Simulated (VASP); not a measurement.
Output of a VASP run:

File OUTCAR:
```
 ion  position               nearest neighbor table
   1  0.750  0.250  0.750-   5 2.01   6 2.01   4 3.28   2 3.28   3 3.28   3 3.28   4 3.28   2 3.28
                             3 3.28   3 3.28   2 3.28   4 3.28   4 3.28   2 3.28
   2  0.250  0.750  0.750-   5 2.01   6 2.01   4 3.28   1 3.28   3 3.28   3 3.28   4 3.28   1 3.28
                             4 3.28   4 3.28   1 3.28   3 3.28   3 3.28   1 3.28
   3  0.750  0.750  0.250-   5 2.01   6 2.01   4 3.28   1 3.28   2 3.28   1 3.28   2 3.28   1 3.28
                             4 3.28   1 3.28   2 3.28   4 3.28   2 3.28   4 3.28
   4  0.250  0.250  0.250-   5 2.01   6 2.01   3 3.28   1 3.28   2 3.28   1 3.28   2 3.28   2 3.28
                             3 3.28   2 3.28   1 3.28   3 3.28   1 3.28   3 3.28
   5  0.000  0.000  0.000-   1 2.01   2 2.01   3 2.01   4 2.01
   6  0.500  0.500  0.500-   1 2.01   2 2.01   3 2.01   4 2.01
  LATTYP: Found a simple cubic cell.
 ALAT       =     4.6397837844
 Subroutine PRICEL returns:
 Original cell was already a primitive cell.
 Subroutine GETGRP returns: Found 48 space group operations
The static configuration has the point symmetry T_d .
 The point group associated with its full space group is O_h .
The dynamic configuration has the point symmetry T_d .
 Subroutine INISYM returns: Found 48 space group operations
 Subroutine IBZKPT returns following result:
 Found     10 irreducible k-points:

 Following reciprocal coordinates:
            Coordinates               Weight
  0.000000  0.000000  0.000000      1.000000
  0.200000  0.000000  0.000000      6.000000
  0.400000  0.000000  0.000000      6.000000
  0.200000  0.200000  0.000000     12.000000
  0.400000  0.200000  0.000000     24.000000
  0.400000  0.400000  0.000000     12.000000
  0.200000  0.200000  0.200000      8.000000
  0.400000  0.200000  0.200000     24.000000
  0.400000  0.400000  0.200000     24.000000
  0.400000  0.400000  0.400000      8.000000
   k-points           NKPTS =     10   k-points in BZ     NKDIM =     10   number of bands    NBANDS=     33
   number of dos      NEDOS =    301   number of ions     NIONS =      6
   total plane-waves  NPLWV =  46656
   dimension x,y,z NGX =    36 NGY =   36 NGZ =   36
   dimension x,y,z NGXF=    72 NGYF=   72 NGZF=   72
   ions per type =               4   2
   PREC   = accura    normal or accurate (medium, high low for compatibility)
   ISTART =      0    job   : 0-new  1-cont  2-samecut
   ICHARG =      2    charge: 1-file 2-atom 10-const
   ISPIN  =      1    spin polarized calculation?
   LNONCOLLINEAR =      F non collinear calculations
   LSORBIT =      F    spin-orbit coupling
   INIWAV =      1    electr: 0-lowe 1-rand  2-diag
   ENCUT  =  520.0 eV  38.22 Ry    6.18 a.u.   8.63  8.63  8.63*2*pi/ulx,y,z
   NELM   =    100;   NELMIN=  2; NELMDL= -5     # of ELM steps
   EDIFF  = 0.1E-05   stopping-criterion for ELM
   LREAL  =      F    real-space projection
   NLSPLINE    = F    spline interpolate recip. space projectors
   LMAXMIX     =    4 max onsite mixed and CHGCAR
   VOSKOWN=      0    Vosko Wilk Nusair interpolation
   EDIFFG = -.2E-01   stopping-criterion for IOM
   NSW    =     60    number of steps for IOM
   NBLOCK =      1;   KBLOCK =     60    inner block; outer block
   IBRION =      2    ionic relax: 0-MD 1-quasi-New 2-CG
   NFREE  =      1    steps in history (QN), initial steepest desc. (CG)
   ISIF   =      3    stress and relaxation
   ISYM   =      2    0-nonsym 1-usesym 2-fastsym
   TEIN   =    0.0    initial temperature
   TEBEG  =    0.0;   TEEND  =   0.0 temperature during run
   SMASS  =  -3.00    Nose mass-parameter (am)
   PSTRESS=    0.0 pullay stress
   NELECT =      56.0000    total number of electrons
   EFERMI =   0.00;   METHOD = LEGACY
   ISMEAR =     0;   SIGMA  =   0.05  broadening in eV -4-tet -1-fermi 0-gaus
   IALGO  =     38    algorithm
   LDIAG  =      T    sub-space diagonalisation (order eigenvalues)
   IMIX   =      4    mixing-type and parameters
     AMIX     =   0.40;   BMIX     =  1.00
     AMIX_MAG =   1.60;   BMIX_MAG =  1.00
     AMIN     =   0.10
   GGA     = CA    functional components
   VOSKOWN =     0    Vosko Wilk Nusair interpolation
   LHFCALC =     F    Hartree Fock is set to
   LHFONE  =     F    Hartree Fock one center treatment
   AEXX    =    0.0000 exact exchange contribution
...
```

**OSZICAR**
```
       N       E                     dE             d eps       ncg     rms          rms(c)
DAV:   1     0.394835069931E+03    0.39484E+03   -0.29134E+04   660   0.166E+03
DAV:   2    -0.827769673697E+01   -0.40311E+03   -0.39254E+03   725   0.372E+02
DAV:   3    -0.303841320191E+02   -0.22106E+02   -0.21921E+02   751   0.871E+01
DAV:   4    -0.306513915088E+02   -0.26726E+00   -0.26692E+00   743   0.102E+01
DAV:   5    -0.306539039243E+02   -0.25124E-02   -0.25112E-02   731   0.968E-01    0.245E+01
DAV:   6    -0.269885616969E+02    0.36653E+01   -0.23419E+01   818   0.374E+01    0.143E+01
DAV:   7    -0.267228702827E+02    0.26569E+00   -0.21734E+00   717   0.125E+01    0.102E+01
DAV:   8    -0.267946455734E+02   -0.71775E-01   -0.13523E+00   709   0.618E+00    0.402E+00
DAV:   9    -0.266830590472E+02    0.11159E+00   -0.32890E-01   858   0.365E+00    0.107E+00
DAV:  10    -0.266801834242E+02    0.28756E-02   -0.40967E-02   669   0.114E+00    0.181E-01
DAV:  11    -0.266802105155E+02   -0.27091E-04   -0.48616E-04   755   0.136E-01    0.149E-01
DAV:  12    -0.266801983686E+02    0.12147E-04   -0.68522E-05   708   0.635E-02    0.665E-02
DAV:  13    -0.266801668565E+02    0.31512E-04   -0.12520E-04   931   0.839E-02    0.123E-02
DAV:  14    -0.266801677890E+02   -0.93254E-06   -0.10650E-05   655   0.213E-02    0.108E-02
DAV:  15    -0.266801675799E+02    0.20913E-06   -0.74233E-07   353   0.514E-03
   1 F= -.26680168E+02 E0= -.26680059E+02  d E =-.266802E+02
```

**OUTCAR**
```
------------------------ aborting loop because EDIFF is reached ----------------------------------------
  FORCE on cell =-STRESS in cart. coord.  units (eV):
  Direction    XX          YY          ZZ          XY          YZ          ZX
  --------------------------------------------------------------------------------------
  Total       -0.0385434     -0.0385434     -0.0385434     -0.0000000      0.0000000     -0.0000000
  in kB       -0.6182542     -0.6182542     -0.6182542     -0.0000000      0.0000000     -0.0000000
  external PRESSURE =      -0.6182542 kB  Pullay stress =       0.0000000 kB
  volume of cell :       99.88
      direct lattice vectors                 reciprocal lattice vectors
     4.639783784  0.000000000  0.000000000     0.215527285  0.000000000  0.000000000
     0.000000000  4.639783784  0.000000000     0.000000000  0.215527285  0.000000000
     0.000000000  0.000000000  4.639783784     0.000000000  0.000000000  0.215527285
  FREE ENERGIE OF THE ION-ELECTRON SYSTEM (eV)
  ---------------------------------------------------
  free  energy   TOTEN  =       -26.6801675799 eV

  energy  without entropy=      -26.6799508010  energy(sigma->0) =      -26.68005919

 reached required accuracy - stopping structural energy minimisation
```
(Selected blocks of OUTCAR.)

**POSCAR**
```
Ag2O
1
    4.6397837844     0.0000000000    -0.0000000000
   -0.0000000000     4.6397837844     0.0000000000
   -0.0000000000     0.0000000000     4.6397837844
Ag O
4 2
Direct
  0.7500000000   0.2500000000   0.7500000000
  0.2500000000   0.7500000000   0.7500000000
  0.7500000000   0.7500000000   0.2500000000
  0.2500000000   0.2500000000   0.2500000000
  0.0000000000   0.0000000000   0.0000000000
  0.5000000000   0.5000000000   0.5000000000
```

Q: Write an INCAR and KPOINTS that could have produced this output.

A: One answer among several that fit: the input of the run itself, LDA (Ceperley-Alder, Perdew-Zunger), plane waves, VASP's LDA PAW potentials (set 64).

INCAR:
```
ALGO=Normal
EDIFF=1E-6
EDIFFG=-0.02
ENCUT=520
IBRION=2
ISIF=3
ISMEAR=0
LASPH=.TRUE.
LCHARG=.FALSE.
LMAXMIX=4
LREAL=.FALSE.
LWAVE=.FALSE.
NELM=100
NSW=60
PREC=Accurate
SIGMA=0.05
SYSTEM=Ag2O
```

File KPOINTS:
```
Automatic
0
gamma
5 5 5
0 0 0
```

POTCAR, in this order: Ag O (LDA.64 set). Program: vasp_std.

The compound is Ag2O in the cuprite structure. It was relaxed first, which changed the volume by -6 %. The start is the result of an earlier pass.
